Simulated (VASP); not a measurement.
Level of theory: PBE GGA, VASP's PBE PAW potentials (set 64) (plane waves; VASP 6.6.1).

VASP ran on this input.

**INCAR**
```
SYSTEM = Ga32As31Te
PREC = Normal
ENCUT = 400
EDIFF = 1E-5
NELM = 100
ALGO = Fast
LREAL = Auto
LASPH = .TRUE.
ISMEAR = 0
SIGMA = 0.05
GGA = PE
LMAXMIX = 4
LWAVE = .TRUE.
LCHARG = .FALSE.
NELMIN = 4
ISYM = 0
NELECT = 259.0
ISPIN = 2
NUPDOWN = 1
MAGMOM = 64*0.0156
LORBIT = 10
IBRION = 2
ISIF = 2
NSW = 60
EDIFFG = -0.03
```

File KPOINTS:
```
Automatic mesh
0
Gamma
1 1 1
0 0 0
```

POSCAR:
```
Ga32As31Te
1
   11.5222104212    -0.0000000000    -0.0000000000
   -0.0000000000    11.5222104212     0.0000000000
    0.0000000000     0.0000000000    11.5222104212
Ga As Te
32 31 1
Direct
  0.5000000000   0.0000000000   0.0000000000
  0.7500000000   0.2500000000   0.0000000000
  0.7500000000   0.0000000000   0.2500000000
  0.0000000000   0.0000000000   0.0000000000
  0.2500000000   0.2500000000   0.0000000000
  0.5000000000   0.5000000000   0.0000000000
  0.7500000000   0.7500000000   0.0000000000
  0.2500000000   0.0000000000   0.2500000000
  0.4978500000   0.2461890000   0.2537800000
  0.7490360000   0.4989270000   0.2513410000
  0.5000000000   0.0000000000   0.5000000000
  0.7523860000   0.2483360000   0.5042320000
  0.7500000000   0.0000000000   0.7500000000
  0.0000000000   0.5000000000   0.0000000000
  0.2500000000   0.7500000000   0.0000000000
  0.0000000000   0.2500000000   0.2500000000
  0.2500000000   0.5000000000   0.2500000000
  0.5000000000   0.7500000000   0.2500000000
  0.0000000000   0.0000000000   0.5000000000
  0.2500000000   0.2500000000   0.5000000000
  0.4995300000   0.4975620000   0.5034130000
  0.7500000000   0.7500000000   0.5000000000
  0.2500000000   0.0000000000   0.7500000000
  0.5000000000   0.2500000000   0.7500000000
  0.7500000000   0.5000000000   0.7500000000
  0.0000000000   0.7500000000   0.2500000000
  0.0000000000   0.5000000000   0.5000000000
  0.2500000000   0.7500000000   0.5000000000
  0.0000000000   0.2500000000   0.7500000000
  0.2500000000   0.5000000000   0.7500000000
  0.5000000000   0.7500000000   0.7500000000
  0.0000000000   0.7500000000   0.7500000000
  0.6250000000   0.1250000000   0.1250000000
  0.8750000000   0.3750000000   0.1250000000
  0.8750000000   0.1250000000   0.3750000000
  0.1250000000   0.1250000000   0.1250000000
  0.3750000000   0.3750000000   0.1250000000
  0.6250000000   0.6250000000   0.1250000000
  0.8750000000   0.8750000000   0.1250000000
  0.3750000000   0.1250000000   0.3750000000
  0.8750000000   0.6250000000   0.3750000000
  0.6250000000   0.1250000000   0.6250000000
  0.8750000000   0.3750000000   0.6250000000
  0.8750000000   0.1250000000   0.8750000000
  0.1250000000   0.6250000000   0.1250000000
  0.3750000000   0.8750000000   0.1250000000
  0.1250000000   0.3750000000   0.3750000000
  0.3750000000   0.6250000000   0.3750000000
  0.6250000000   0.8750000000   0.3750000000
  0.1250000000   0.1250000000   0.6250000000
  0.3750000000   0.3750000000   0.6250000000
  0.6250000000   0.6250000000   0.6250000000
  0.8750000000   0.8750000000   0.6250000000
  0.3750000000   0.1250000000   0.8750000000
  0.6250000000   0.3750000000   0.8750000000
  0.8750000000   0.6250000000   0.8750000000
  0.1250000000   0.8750000000   0.3750000000
  0.1250000000   0.6250000000   0.6250000000
  0.3750000000   0.8750000000   0.6250000000
  0.1250000000   0.3750000000   0.8750000000
  0.3750000000   0.6250000000   0.8750000000
  0.6250000000   0.8750000000   0.8750000000
  0.1250000000   0.8750000000   0.8750000000
  0.6254130000   0.3791350000   0.3785160000
```

POTCAR, in this order: Ga As Te (PBE.64 set). Program: vasp_gam.

Output of the run:

### OSZICAR
```
...
RMM:  12    -0.250805670492E+03    0.22221E-02   -0.10091E-02   648   0.152E-01    0.408E-02
RMM:  13    -0.250805936682E+03   -0.26619E-03   -0.24415E-03   676   0.668E-02    0.555E-02
RMM:  14    -0.250805913718E+03    0.22965E-04   -0.21788E-04   654   0.256E-02    0.431E-02
RMM:  15    -0.250805858391E+03    0.55327E-04   -0.12305E-04   649   0.168E-02    0.162E-02
RMM:  16    -0.250805857590E+03    0.80011E-06   -0.60666E-05   574   0.102E-02
   1 F= -.25080586E+03 E0= -.25078663E+03  d E =-.250806E+03  mag=     1.0000
       N       E                     dE             d eps       ncg     rms          rms(c)
DAV:   1    -0.251419430052E+03   -0.61357E+00   -0.70806E+00   688   0.444E+00    0.198E+00
RMM:   2    -0.251448328051E+03   -0.28898E-01   -0.56776E-01   650   0.106E+00    0.992E-01
RMM:   3    -0.251454482342E+03   -0.61543E-02   -0.85596E-02   668   0.433E-01    0.818E-01
RMM:   4    -0.251455416305E+03   -0.93396E-03   -0.13073E-02   700   0.170E-01    0.569E-01
RMM:   5    -0.251455666912E+03   -0.25061E-03   -0.34227E-03   652   0.100E-01    0.149E-01
RMM:   6    -0.251455596663E+03    0.70249E-04   -0.80030E-04   656   0.450E-02    0.310E-02
RMM:   7    -0.251455613234E+03   -0.16571E-04   -0.36065E-04   647   0.266E-02    0.327E-02
RMM:   8    -0.251455617927E+03   -0.46925E-05   -0.46779E-05   497   0.119E-02
   2 F= -.25145562E+03 E0= -.25143423E+03  d E =-.649760E+00  mag=     1.0000
       N       E                     dE             d eps       ncg     rms          rms(c)
DAV:   1    -0.251541282502E+03   -0.85669E-01   -0.25186E+00   694   0.267E+00    0.113E+00
RMM:   2    -0.251549704294E+03   -0.84218E-02   -0.19703E-01   649   0.638E-01    0.550E-01
RMM:   3    -0.251551846837E+03   -0.21425E-02   -0.31694E-02   665   0.262E-01    0.430E-01
RMM:   4    -0.251552232778E+03   -0.38594E-03   -0.50939E-03   704   0.104E-01    0.287E-01
RMM:   5    -0.251552302005E+03   -0.69226E-04   -0.11531E-03   655   0.577E-02    0.478E-02
RMM:   6    -0.251552297523E+03    0.44824E-05   -0.23631E-04   641   0.253E-02    0.182E-02
RMM:   7    -0.251552301061E+03   -0.35380E-05   -0.10744E-04   563   0.151E-02    0.830E-03
RMM:   8    -0.251552302949E+03   -0.18889E-05   -0.16711E-05   403   0.712E-03
   3 F= -.25155230E+03 E0= -.25153053E+03  d E =-.746445E+00  mag=     1.0000
       N       E                     dE             d eps       ncg     rms          rms(c)
DAV:   1    -0.251624549012E+03   -0.72248E-01   -0.28612E+00   680   0.307E+00    0.745E-01
RMM:   2    -0.251640339720E+03   -0.15791E-01   -0.19477E-01   648   0.757E-01    0.265E-01
RMM:   3    -0.251642991936E+03   -0.26522E-02   -0.29299E-02   662   0.302E-01    0.177E-01
RMM:   4    -0.251643091615E+03   -0.99679E-04   -0.45427E-03   656   0.123E-01    0.607E-02
RMM:   5    -0.251643197178E+03   -0.10556E-03   -0.10527E-03   705   0.564E-02    0.352E-02
RMM:   6    -0.251643209368E+03   -0.12191E-04   -0.18588E-04   619   0.231E-02    0.211E-02
RMM:   7    -0.251643213724E+03   -0.43556E-05   -0.39929E-05   454   0.116E-02
   4 F= -.25164321E+03 E0= -.25162152E+03  d E =-.909108E-01  mag=     1.0000
       N       E                     dE             d eps       ncg     rms          rms(c)
DAV:   1    -0.251648837671E+03   -0.56283E-02   -0.22890E+00   652   0.273E+00    0.654E-01
RMM:   2    -0.251661480898E+03   -0.12643E-01   -0.15549E-01   648   0.676E-01    0.232E-01
RMM:   3    -0.251663638525E+03   -0.21576E-02   -0.23529E-02   662   0.270E-01    0.159E-01
RMM:   4    -0.251663718655E+03   -0.80130E-04   -0.36136E-03   656   0.110E-01    0.548E-02
RMM:   5    -0.251663804006E+03   -0.85351E-04   -0.84439E-04   702   0.505E-02    0.301E-02
RMM:   6    -0.251663813826E+03   -0.98202E-05   -0.14941E-04   604   0.208E-02    0.183E-02
RMM:   7    -0.251663817421E+03   -0.35944E-05   -0.32764E-05   436   0.104E-02
   5 F= -.25166382E+03 E0= -.25164226E+03  d E =-.111514E+00  mag=     1.0000
       N       E                     dE             d eps       ncg     rms          rms(c)
DAV:   1    -0.251663926450E+03   -0.11262E-03   -0.18788E-02   720   0.248E-01    0.601E-02
RMM:   2    -0.251664028092E+03   -0.10164E-03   -0.12590E-03   648   0.606E-02    0.201E-02
RMM:   3    -0.251664043499E+03   -0.15407E-04   -0.18072E-04   618   0.238E-02    0.127E-02
RMM:   4    -0.251664043949E+03   -0.45004E-06   -0.28219E-05   445   0.961E-03
   6 F= -.25166404E+03 E0= -.25164248E+03  d E =-.111741E+00  mag=     1.0000
       N       E                     dE             d eps       ncg     rms          rms(c)
DAV:   1    -0.251681153358E+03   -0.17110E-01   -0.40685E-01   688   0.120E+00    0.305E-01
RMM:   2    -0.251682696857E+03   -0.15435E-02   -0.28854E-02   648   0.305E-01    0.122E-01
RMM:   3    -0.251683072382E+03   -0.37553E-03   -0.55628E-03   694   0.126E-01    0.809E-02
RMM:   4    -0.251683058267E+03    0.14115E-04   -0.54075E-04   651   0.456E-02    0.394E-02
RMM:   5    -0.251683072009E+03   -0.13742E-04   -0.18619E-04   656   0.249E-02    0.131E-02
RMM:   6    -0.251683072886E+03   -0.87616E-06   -0.37399E-05   459   0.107E-02
   7 F= -.25168307E+03 E0= -.25166151E+03  d E =-.190289E-01  mag=     1.0000
       N       E                     dE             d eps       ncg     rms          rms(c)
DAV:   1    -0.251685437581E+03   -0.23656E-02   -0.99783E-02   752   0.595E-01    0.153E-01
RMM:   2    -0.251685867218E+03   -0.42964E-03   -0.73941E-03   648   0.155E-01    0.604E-02
RMM:   3    -0.251685962648E+03   -0.95430E-04   -0.13625E-03   694   0.635E-02    0.403E-02
RMM:   4    -0.251685958465E+03    0.41828E-05   -0.13814E-04   649   0.232E-02    0.191E-02
RMM:   5    -0.251685962167E+03   -0.37018E-05   -0.47594E-05   520   0.126E-02
   8 F= -.25168596E+03 E0= -.25166441E+03  d E =-.219182E-01  mag=     1.0000
       N       E                     dE             d eps       ncg     rms          rms(c)
DAV:   1    -0.251685998496E+03   -0.40031E-04   -0.27460E-03   750   0.988E-02    0.263E-02
RMM:   2    -0.251686009478E+03   -0.10982E-04   -0.22446E-04   648   0.265E-02    0.108E-02
RMM:   3    -0.251686013067E+03   -0.35894E-05   -0.45701E-05   489   0.114E-02    0.719E-03
RMM:   4    -0.251686013319E+03   -0.25152E-06   -0.54926E-06   375   0.438E-03
   9 F= -.25168601E+03 E0= -.25166446E+03  d E =-.219694E-01  mag=     1.0000
       N       E                     dE             d eps       ncg     rms          rms(c)
DAV:   1    -0.251688731469E+03   -0.27184E-02   -0.16473E-01   688   0.750E-01    0.154E-01
RMM:   2    -0.251689619714E+03   -0.88824E-03   -0.10868E-02   648   0.188E-01    0.473E-02
RMM:   3    -0.251689783611E+03   -0.16390E-03   -0.17167E-03   678   0.760E-02    0.307E-02
RMM:   4    -0.251689778878E+03    0.47328E-05   -0.21630E-04   654   0.292E-02    0.138E-02
RMM:   5    -0.251689783069E+03   -0.41906E-05   -0.59774E-05   518   0.144E-02
  10 F= -.25168978E+03 E0= -.25166821E+03  d E =-.376975E-02  mag=     1.0000
       N       E                     dE             d eps       ncg     rms          rms(c)
DAV:   1    -0.251690069095E+03   -0.29022E-03   -0.56823E-02   720   0.441E-01    0.907E-02
RMM:   2    -0.251690388469E+03   -0.31937E-03   -0.38683E-03   648   0.112E-01    0.286E-02
RMM:   3    -0.251690451448E+03   -0.62979E-04   -0.63711E-04   686   0.459E-02    0.197E-02
RMM:   4    -0.251690449400E+03    0.20481E-05   -0.77284E-05   563   0.176E-02
  11 F= -.25169045E+03 E0= -.25166886E+03  d E =-.443608E-02  mag=     1.0000
       N       E                     dE             d eps       ncg     rms          rms(c)
DAV:   1    -0.251691082164E+03   -0.63072E-03   -0.34192E-02   672   0.348E-01    0.676E-02
RMM:   2    -0.251691256805E+03   -0.17464E-03   -0.23462E-03   648   0.872E-02    0.237E-02
RMM:   3    -0.251691295218E+03   -0.38413E-04   -0.41111E-04   695   0.359E-02    0.159E-02
RMM:   4    -0.251691295489E+03   -0.27163E-06   -0.46472E-05   477   0.133E-02
  12 F= -.25169130E+03 E0= -.25166970E+03  d E =-.846089E-03  mag=     1.0000
```

### OUTCAR
```
------------------------ aborting loop because EDIFF is reached ----------------------------------------
  FORCE on cell =-STRESS in cart. coord.  units (eV):
  Direction    XX          YY          ZZ          XY          YZ          ZX
  --------------------------------------------------------------------------------------
  Total       39.8184924     39.8114649     39.8161158      0.1560601     -0.0198368     -0.0756101
  in kB       41.7049869     41.6976265     41.7024977      0.1634538     -0.0207766     -0.0791923
  external PRESSURE =      41.7017037 kB  Pullay stress =       0.0000000 kB
  volume of cell :     1529.70
      direct lattice vectors                 reciprocal lattice vectors
    11.522210421  0.000000000  0.000000000     0.086788903  0.000000000  0.000000000
     0.000000000 11.522210421  0.000000000     0.000000000  0.086788903  0.000000000
     0.000000000  0.000000000 11.522210421     0.000000000  0.000000000  0.086788903
  FREE ENERGIE OF THE ION-ELECTRON SYSTEM (eV)
  ---------------------------------------------------
  free  energy   TOTEN  =      -251.6912954893 eV

  energy  without entropy=     -251.6481128316  energy(sigma->0) =     -251.66970416

 total charge

# of ion       s       p       d       tot
------------------------------------------
    1        1.090   1.146   0.128   2.364
    2        1.095   1.136   0.126   2.358
    3        1.095   1.137   0.126   2.358
    4        1.092   1.139   0.127   2.358
    5        1.091   1.146   0.128   2.364
    6        1.095   1.136   0.126   2.358
    7        1.091   1.146   0.128   2.365
    8        1.090   1.147   0.128   2.365
    9        1.107   1.117   0.126   2.349
   10        1.107   1.116   0.125   2.348
   11        1.095   1.137   0.127   2.359
   12        1.107   1.114   0.125   2.346
   13        1.090   1.147   0.128   2.365
   14        1.090   1.147   0.128   2.365
   15        1.092   1.139   0.127   2.358
   16        1.095   1.137   0.126   2.358
   17        1.095   1.137   0.126   2.358
   18        1.095   1.136   0.126   2.357
   19        1.090   1.147   0.128   2.365
   20        1.095   1.137   0.126   2.358
   21        1.107   1.114   0.125   2.346
   22        1.095   1.136   0.126   2.358
   23        1.092   1.139   0.127   2.357
   24        1.095   1.137   0.126   2.358
   25        1.095   1.136   0.126   2.358
   26        1.091   1.146   0.128   2.365
   27        1.095   1.136   0.126   2.358
   28        1.091   1.146   0.128   2.365
   29        1.091   1.147   0.128   2.365
   30        1.090   1.147   0.128   2.365
   31        1.091   1.146   0.128   2.365
   32        1.092   1.139   0.127   2.358
   33        1.223   1.590   0.025   2.837
   34        1.223   1.590   0.025   2.837
   35        1.223   1.589   0.025   2.837
   36        1.222   1.589   0.024   2.836
   37        1.223   1.590   0.025   2.837
   38        1.223   1.589   0.025   2.837
   39        1.222   1.589   0.024   2.836
   40        1.223   1.589   0.025   2.837
   41        1.223   1.589   0.025   2.837
   42        1.223   1.589   0.025   2.837
   43        1.223   1.589   0.025   2.837
   44        1.222   1.589   0.024   2.836
   45        1.222   1.589   0.024   2.836
   46        1.222   1.589   0.024   2.836
   47        1.220   1.595   0.025   2.839
   48        1.223   1.589   0.025   2.837
   49        1.220   1.595   0.025   2.839
   50        1.222   1.589   0.024   2.836
   51        1.223   1.589   0.025   2.836
   52        1.223   1.589   0.025   2.836
   53        1.222   1.589   0.024   2.836
   54        1.222   1.589   0.024   2.836
   55        1.220   1.595   0.025   2.839
   56        1.222   1.589   0.024   2.836
   57        1.215   1.599   0.025   2.839
   58        1.222   1.589   0.024   2.836
   59        1.222   1.589   0.024   2.836
   60        1.215   1.599   0.025   2.839
   61        1.222   1.589   0.024   2.836
   62        1.215   1.599   0.025   2.839
   63        1.220   1.588   0.024   2.832
   64        1.360   2.083   0.027   3.469
--------------------------------------------------
tot         74.247  87.806   4.849 166.902

 magnetization (x)

# of ion       s       p       d       tot
------------------------------------------
    1        0.010   0.003   0.001   0.013
    2        0.009   0.003   0.000   0.013
    3        0.009   0.003   0.001   0.013
    4        0.009   0.003   0.000   0.012
    5        0.010   0.003   0.001   0.013
    6        0.009   0.003   0.001   0.013
    7        0.010   0.003   0.001   0.013
    8        0.009   0.003   0.001   0.013
    9        0.011   0.003   0.001   0.015
   10        0.011   0.003   0.001   0.014
   11        0.009   0.003   0.001   0.013
   12        0.011   0.003   0.001   0.015
   13        0.009   0.003   0.001   0.013
   14        0.010   0.003   0.001   0.013
   15        0.009   0.003   0.000   0.012
   16        0.009   0.003   0.001   0.013
   17        0.009   0.003   0.001   0.013
...
```
(Selected blocks of OUTCAR.)

CONTCAR:
```
Ga32As31Te
   1.00000000000000
    11.5222104212000005    0.0000000000000000    0.0000000000000000
     0.0000000000000000   11.5222104212000005    0.0000000000000000
     0.0000000000000000    0.0000000000000000   11.5222104212000005
  Ga              As              Te
    32    31     1
Direct
     0.4992637322883027    0.9988709092797320    0.9992120532288543
     0.7497732740499649    0.2499814994632373    0.9987187274077467
     0.7499182969035337    0.9985147177072815    0.2500255139388343
     0.0000764499605507    0.9999135225258633    0.9999262613072719
     0.2490888170480869    0.2492827453683261    0.9992185907481443
     0.4999244329005055    0.4996145275270142    0.9987488120249263
     0.7507663196292214    0.7511755029911130    0.9989506093990149
     0.2485889249967236    0.9985341324955077    0.2491396525383507
     0.4885710452280594    0.2381726042226455    0.2398868302470738
     0.7614976260188213    0.5115374886111118    0.2384904744630592
     0.5000771389333191    0.9980666397884622    0.5003075906076526
     0.7621681026130767    0.2380189526224964    0.5125024738408195
     0.7508070097343678    0.9984989361718127    0.7515313236224204
     0.0011747923998517    0.5007712203894893    0.9990188179383221
     0.2499191145164525    0.7500486921693723    0.9999471697073595
     0.0015039946163973    0.2500357682371048    0.2501466008079499
     0.2486767422956044    0.4998098613964337    0.2500126862211141
     0.5000301294070557    0.7513433711696008    0.2503078497481180
     0.0012122504099347    0.9986072809402117    0.5007688288379312
     0.2479569116437244    0.2498858586736133    0.5001470017127233
     0.4877828563430540    0.5116540871797886    0.5127567863383901
     0.7498803326739207    0.7514957195701680    0.4999171485218544
     0.2499417405560889    0.9998778260744825    0.7501329065173393
     0.5000685976346332    0.2497564027370208    0.7519946088048065
     0.7499917065744655    0.5000113354888555    0.7518847114260099
     0.0012742709604368    0.7511697505887727    0.2492831801481057
     0.0016432043402016    0.4999997251531966    0.4999298206273838
     0.2488011149464812    0.7511743035459285    0.5006885267928290
     0.0014495758981224    0.2492099173770506    0.7517359352823528
     0.2484038485973701    0.5008346713180385    0.7516968986524578
     0.4992683291992170    0.7513411194248001    0.7517278985133046
     0.0000931357548243    0.7501156561338808    0.7500546160253115
     0.6259663636149405    0.1228466078211958    0.1230958990878847
     0.8772723130367795    0.3738226566046960    0.1227388642362131
     0.8774530959456219    0.1225096491153707    0.3739287261904660
     0.1249047315318103    0.1248055283632936    0.1248111300481125
     0.3731539462940544    0.3757802052612402    0.1233620891957290
     0.6237976084423681    0.6272794305194599    0.1226740201743100
     0.8752461399631365    0.8750958965251157    0.1248468578915535
     0.3722154671814464    0.1220446664291741    0.3767156393526321
     0.8773365136171195    0.6273287471844335    0.3761373704774105
     0.6238506931697776    0.1223398966734087    0.6277069670575652
     0.8778021554408585    0.3763179566143237    0.6278736282900479
     0.8751282353480807    0.1247759437676861    0.8752197356301702
     0.1251798554914957    0.6251833804703782    0.1248607387690036
     0.3747825694418091    0.8747797763972300    0.1248960256783184
     0.1250054993471509    0.3750285548134988    0.3749523076302414
     0.3726623623869413    0.6271396901233613    0.3741042267683576
     0.6250093819210284    0.8750192819949358    0.3749979348551883
     0.1248792740877655    0.1246814374592626    0.6253990427054652
     0.3720191718985265    0.3734505215431830    0.6281221976119151
     0.6261531368882595    0.6275233628510943    0.6277301807691402
     0.8751588756848158    0.8748548038124917    0.6252418313696603
     0.3747289046931641    0.1246648873521028    0.8751748712932476
     0.6249905332453941    0.3749605018566926    0.8751222288852597
     0.8752941648604616    0.6252786319315354    0.8750425315170527
     0.1249682016642730    0.8749147219520291    0.3750100694726791
     0.1249209676409191    0.6252534167510925    0.6252327639566823
     0.3747838802926299    0.8749031151935048    0.6254104718298953
     0.1250556811620959    0.3749634198327446    0.8754681826893767
     0.3747906717779277    0.6250940656044394    0.8753010211187203
     0.6250097981216872    0.8750661882631700    0.8753424808202496
     0.1250052168573159    0.8750030409239407    0.8750155768447015
     0.6250957698779729    0.3751142696515067    0.3759354817849147
```

The cell is charged, with a uniform compensating background. The supercell is sampled at Γ alone, which is coarse: total energies, pressure and levels can be off, energies of defects by several tenths of an eV.

The cell is a supercell with a defect, built from GaAs (zinc blende): Te_As, charge -2. Te on an As site is a donor, so this is not a bound charge state of the defect: the extra electrons sit in conduction-band states spread over the whole cell, as the nearly equal small moments on the Ga atoms show.
